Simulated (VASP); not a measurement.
# InIr3N (Pm-3m) in VASP: a series of runs

Runs on InIr3N. Level: PBEsol. Tasks: single point, relaxation of cell and atoms.

Everything below comes from runs of VASP 6.6.1. Logs are shortened: lines on timing, memory, paths and dates and some standing lists are left out, and cuts for length are marked.

## Step 1: The crystal as given

Symmetry: Pm-3m, No. 221, cubic system. The conventional cell has a = 4.111 Å, b = 4.111 Å, c = 4.111 Å, α = 90.00°, β = 90.00°, γ = 90.00°. In (site symmetry m-3m) has 12 Ir at 2.91 Å as nearest neighbours. N (site symmetry m-3m) is surrounded by 6 Ir at 2.06 Å. Around Ir (site symmetry 4/mmm) lie 2 N at 2.06 Å.

The cell was built by a generator and needn't be a form met in nature.

## Step 2: Single point, PBEsol

Contents of INCAR:

```
SYSTEM = InIr3N
PREC = Accurate
ENCUT = 520
EDIFF = 1E-7
ISMEAR = 0
SIGMA = 0.05
LREAL = .FALSE.
LASPH = .TRUE.
NELM = 60
ALGO = Normal
ISIF = 2
LWAVE = .FALSE.
LCHARG = .FALSE.
GGA = PS
NBANDS = 30
```

Contents of KPOINTS:

```
Automatic mesh
0
G
  5 5 5
  0 0 0
```

Contents of POSCAR:

```
InIr3N
1.0
    4.1113595907      0.0000000000      0.0000000000
    0.0000000000      4.1113595907      0.0000000000
    0.0000000000      0.0000000000      4.1113595907
In N Ir
1 1 3
Direct
    0.0000000000      0.0000000000      0.0000000000
    0.5000000000      0.5000000000      0.5000000000
    0.5000000000      0.5000000000      0.0000000000
    0.0000000000      0.5000000000      0.5000000000
    0.5000000000      0.0000000000      0.5000000000
```

Potentials or basis: VASP PAW PBE potentials, release 64 (In_d, N, Ir).

Run with:

```console
$ cat potpaw_PBE.64/In_d/POTCAR potpaw_PBE.64/N/POTCAR potpaw_PBE.64/Ir/POTCAR > POTCAR
$ mpirun -np 1 vasp_std > vasp.out
```

OUTCAR:

```text
SYSTEM = InIr3N
   PREC = Accurate
   ENCUT = 520
   EDIFF = 1E-7
   ISMEAR = 0
   LREAL = .FALSE.
   LASPH = .TRUE.
   NELM = 60
   ISIF = 2
   GGA = PS

 ion  position               nearest neighbor table
   1  0.000  0.000  0.000-   3 2.91   4 2.91   5 2.91   4 2.91   5 2.91   3 2.91   4 2.91   4 2.91
                             3 2.91   5 2.91   5 2.91   3 2.91
   2  0.500  0.500  0.500-   3 2.06   4 2.06   5 2.06   3 2.06   5 2.06   4 2.06
   3  0.500  0.500  0.000-   2 2.06   2 2.06   4 2.91   5 2.91   1 2.91   4 2.91   5 2.91   1 2.91
                             5 2.91   5 2.91   1 2.91   4 2.91   4 2.91   1 2.91
   4  0.000  0.500  0.500-   2 2.06   2 2.06   3 2.91   5 2.91   1 2.91   3 2.91   1 2.91   5 2.91
                             1 2.91   1 2.91   3 2.91   5 2.91   3 2.91   5 2.91
   5  0.500  0.000  0.500-   2 2.06   2 2.06   3 2.91   4 2.91   1 2.91   3 2.91   1 2.91   3 2.91
                             4 2.91   3 2.91   1 2.91   4 2.91   1 2.91   4 2.91

  LATTYP: Found a simple cubic cell.
 ALAT       =     4.1113595907

  Lattice vectors:

 A1 = (   4.1113595907,   0.0000000000,   0.0000000000)
 A2 = (   0.0000000000,   4.1113595907,   0.0000000000)
 A3 = (   0.0000000000,   0.0000000000,   4.1113595907)

Analysis of symmetry for initial positions (statically):
=====================================================================
 Subroutine PRICEL returns:
 Original cell was already a primitive cell.

 Routine SETGRP: Setting up the symmetry group for a
 simple cubic supercell.

 Subroutine GETGRP returns: Found 48 space group operations
 (whereof 48 operations were pure point group operations)
 out of a pool of 48 trial point group operations.

The static configuration has the point symmetry O_h .

Analysis of symmetry for dynamics (positions and initial velocities):
=====================================================================
 Subroutine PRICEL returns:
 Original cell was already a primitive cell.

 Routine SETGRP: Setting up the symmetry group for a
 simple cubic supercell.

 Subroutine GETGRP returns: Found 48 space group operations
 (whereof 48 operations were pure point group operations)
 out of a pool of 48 trial point group operations.

The dynamic configuration has the point symmetry O_h .

 Subroutine INISYM returns: Found 48 space group operations
 (whereof 48 operations are pure point group operations),
 and found     1 'primitive' translations

----------------------------------------------------------------------------------------

                                     Primitive cell

  volume of cell :      69.4955

  direct lattice vectors                    reciprocal lattice vectors
     4.111359591  0.000000000  0.000000000     0.243228542  0.000000000  0.000000000
     0.000000000  4.111359591  0.000000000     0.000000000  0.243228542  0.000000000
     0.000000000  0.000000000  4.111359591     0.000000000  0.000000000  0.243228542

  length of vectors
     4.111359591  4.111359591  4.111359591     0.243228542  0.243228542  0.243228542

  position of ions in fractional coordinates (direct lattice)
     0.000000000  0.000000000  0.000000000
     0.500000000  0.500000000  0.500000000
     0.500000000  0.500000000  0.000000000
     0.000000000  0.500000000  0.500000000
     0.500000000  0.000000000  0.500000000

  ion indices of the primitive-cell ions
   primitive index   ion index
                 1           1
                 2           2
                 3           3
                 4           4
                 5           5

----------------------------------------------------------------------------------------

 KPOINTS: Automatic mesh

Automatic generation of k-mesh.
 Grid dimensions read from file:
 generate k-points for:    5    5    5

 Generating k-lattice:

  Cartesian coordinates                     Fractional coordinates (reciprocal lattice)
     0.048645708  0.000000000  0.000000000     0.200000000  0.000000000  0.000000000
     0.000000000  0.048645708  0.000000000     0.000000000  0.200000000  0.000000000
     0.000000000  0.000000000  0.048645708     0.000000000  0.000000000  0.200000000

  Length of vectors
     0.048645708  0.048645708  0.048645708

  Shift w.r.t. Gamma in fractional coordinates (k-lattice)
     0.000000000  0.000000000  0.000000000

 Subroutine IBZKPT returns following result:
 ===========================================

 Found     10 irreducible k-points:

 Following reciprocal coordinates:
            Coordinates               Weight
  0.000000  0.000000  0.000000      1.000000
  0.200000  0.000000  0.000000      6.000000
  0.400000  0.000000  0.000000      6.000000
  0.200000  0.200000  0.000000     12.000000
  0.400000  0.200000  0.000000     24.000000
  0.400000  0.400000  0.000000     12.000000
  0.200000  0.200000  0.200000      8.000000
  0.400000  0.200000  0.200000     24.000000
  0.400000  0.400000  0.200000     24.000000
  0.400000  0.400000  0.400000      8.000000
   k-points           NKPTS =     10   k-points in BZ     NKDIM =     10   number of bands    NBANDS=     30
   number of dos      NEDOS =    301   number of ions     NIONS =      5
   total plane-waves  NPLWV =  32768
   dimension x,y,z NGX =    32 NGY =   32 NGZ =   32
   dimension x,y,z NGXF=    64 NGYF=   64 NGZF=   64
   ions per type =               1   1   3
   NGX,Y,Z   is equivalent  to a cutoff of  12.94, 12.94, 12.94 a.u.
   NGXF,Y,Z  is equivalent  to a cutoff of  25.88, 25.88, 25.88 a.u.
 SYSTEM =  InIr3N
   PREC   = accura    normal or accurate (medium, high low for compatibility)
   ISTART =      0    job   : 0-new  1-cont  2-samecut
   ICHARG =      2    charge: 1-file 2-atom 10-const
   ISPIN  =      1    spin polarized calculation?
   LNONCOLLINEAR =      F non collinear calculations
   LSORBIT =      F    spin-orbit coupling
   LASPH  =      T    aspherical Exc in radial PAW
   ENCUT  =  520.0 eV  38.22 Ry    6.18 a.u.   7.64  7.64  7.64*2*pi/ulx,y,z
   NELM   =     60;   NELMIN=  2; NELMDL= -5     # of ELM steps
   EDIFF  = 0.1E-06   stopping-criterion for ELM
   LREAL  =      F    real-space projection
   EDIFFG = 0.1E-05   stopping-criterion for IOM
   NSW    =      0    number of steps for IOM
   IBRION =     -1    ionic relax: 0-MD 1-quasi-New 2-CG
   NFREE  =      0    steps in history (QN), initial steepest desc. (CG)
   ISIF   =      2    stress and relaxation
   ISYM   =      2    0-nonsym 1-usesym 2-fastsym
   POTIM  = 0.5000    time-step for ionic-motion
   TEBEG  =    0.0;   TEEND  =   0.0 temperature during run
   PSTRESS=    0.0 pullay stress
   NELECT =      45.0000    total number of electrons
   NUPDOWN=      -1.0000    fix difference up-down
   EMIN   =  10.00;   EMAX   =-10.00  energy-range for DOS
   EFERMI =   0.00;   METHOD = LEGACY
   ISMEAR =     0;   SIGMA  =   0.05  broadening in eV -4-tet -1-fermi 0-gaus
   EFERMI_NEDOS =   21; number of points for ismear=-14 and -15
   IALGO  =     38    algorithm
   IMIX   =      4    mixing-type and parameters
     AMIX     =   0.40;   BMIX     =  1.00
     AMIX_MAG =   1.60;   BMIX_MAG =  1.00
  volume/ion in A,a.u.               =      13.90        93.80
  Fermi-wavevector in a.u.,A,eV,Ry     =   1.416316  2.676449 27.292626  2.005951
  Thomas-Fermi vector in A             =   2.537663
   LORBIT       =      0    0 simple, 1 ext, 2 COOP (PROOUT), +10 PAW based schemes
   GGA     = PS    functional components
   LHFCALC =     F    Hartree Fock is set to
   AEXX    =    0.0000 exact exchange contribution
   IVDW    =     0    specifies the selected vdW correction
   LEPSILON=     F    determine dielectric tensor
   LRPA    =     F    only Hartree local field effects (RPA)
 non-spin polarized calculation
 Gauss-broadening in eV      SIGMA  =   0.05
  energy-cutoff  :      520.00
  volume of cell :       69.50
 maximum number of plane-waves:      1887
 NGX is ok and might be reduce to    32
   NGX = 15   NGY = 15   NGZ = 15

 number of electron      44.9999983 magnetization

 Free energy of the ion-electron system (eV)
  ---------------------------------------------------
  ext. energy  EPLUGINS =         0.00000000
  ---------------------------------------------------
  free energy    TOTEN  =       -38.51523705 eV

  energy without entropy =      -38.50555052  energy(sigma->0) =      -38.51039378

 E-fermi :  10.2110     XC(G=0): -13.2564

 val. band max:       10.1678505416   @ k =   0.4000   0.2000   0.0000
 cond. band min:      10.2180254301   @ k =   0.2000   0.2000   0.0000
 fundamental gap:      0.0501748885
 Fermi energy:        10.2109689941

 k-point     1 :       0.0000    0.0000    0.0000
  band No.  band energies     occupation
      1      -8.9414      2.00000
      2      -4.7936      2.00000
      3      -4.7936      2.00000
      4      -4.7621      2.00000
      5      -4.7621      2.00000
      6      -4.7621      2.00000
[... 22 lines left out ...]
     29      15.3469      0.00000
     30      15.7814      0.00000

 k-point     2 :       0.2000    0.0000    0.0000
  band No.  band energies     occupation
      1      -8.7130      2.00000
      2      -4.7771      2.00000
      3      -4.7577      2.00000
      4      -4.7575      2.00000
      5      -4.7481      2.00000
      6      -4.7481      2.00000
[... 22 lines left out ...]
     29      15.5235      0.00000
     30      16.1027      0.00000

 k-point     3 :       0.4000    0.0000    0.0000
  band No.  band energies     occupation
      1      -8.2911      2.00000
      2      -4.7506      2.00000
      3      -4.7505      2.00000
      4      -4.7252      2.00000
      5      -4.7252      2.00000
      6      -4.6988      2.00000
[... 220 lines left out ...]
     29      15.3198      0.00000
     30      17.1399      0.00000

 k-point    10 :       0.4000    0.4000    0.4000
  band No.  band energies     occupation
      1      -6.8589      2.00000
      2      -4.8018      2.00000
      3      -4.8018      2.00000
      4      -4.7874      2.00000
      5      -4.6505      2.00000
      6      -4.6505      2.00000
[... 22 lines left out ...]
     29      15.8989      0.00000
     30      17.3808      0.00000

------------------------ aborting loop because EDIFF is reached ----------------------------------------

  FORCE on cell =-STRESS in cart. coord.  units (eV):
  Direction    XX          YY          ZZ          XY          YZ          ZX
  --------------------------------------------------------------------------------------
  -------------------------------------------------------------------------------------
  Total        0.6193117      0.6193117      0.6193117     -0.0000000     -0.0000000      0.0000000
  in kB       14.2778708     14.2778708     14.2778708     -0.0000000     -0.0000000      0.0000000
  external PRESSURE =      14.2778708 kB  Pullay stress =       0.0000000 kB

 VOLUME and BASIS-vectors are now :
 -----------------------------------------------------------------------------
  energy-cutoff  :      520.00
  volume of cell :       69.50
      direct lattice vectors                 reciprocal lattice vectors
     4.111359591  0.000000000  0.000000000     0.243228542  0.000000000  0.000000000
     0.000000000  4.111359591  0.000000000     0.000000000  0.243228542  0.000000000
     0.000000000  0.000000000  4.111359591     0.000000000  0.000000000  0.243228542

 POSITION                                       TOTAL-FORCE (eV/Angst)
 -----------------------------------------------------------------------------------
      0.00000      0.00000      0.00000         0.000000      0.000000      0.000000
      2.05568      2.05568      2.05568         0.000000      0.000000      0.000000
      2.05568      2.05568      0.00000         0.000000      0.000000      0.000000
      0.00000      2.05568      2.05568         0.000000      0.000000      0.000000
      2.05568      0.00000      2.05568         0.000000      0.000000      0.000000
 -----------------------------------------------------------------------------------
    total drift:                                0.000000     -0.000000     -0.000000

  FREE ENERGIE OF THE ION-ELECTRON SYSTEM (eV)
  ---------------------------------------------------
  free  energy   TOTEN  =       -38.5152370458 eV

  energy  without entropy=      -38.5055505196  energy(sigma->0) =      -38.51039378
```

Run time: 18 s. Hardware: 1 thread of AMD EPYC 7R43 (Zen 3), shared host; peak memory 0.15 GiB.

What came out:

```yaml
Free_energy: -38.5152 eV
Pressure: 1.4 GPa
Band_gap_on_the_k_mesh: none (metal or under the smearing width)
```

Caveat: the PAW data sets were made with another functional, which shifts forces and pressure a little. Spin-orbit coupling is left out, which matters for the levels of Ir.

(Continued in part 2 of 2.)
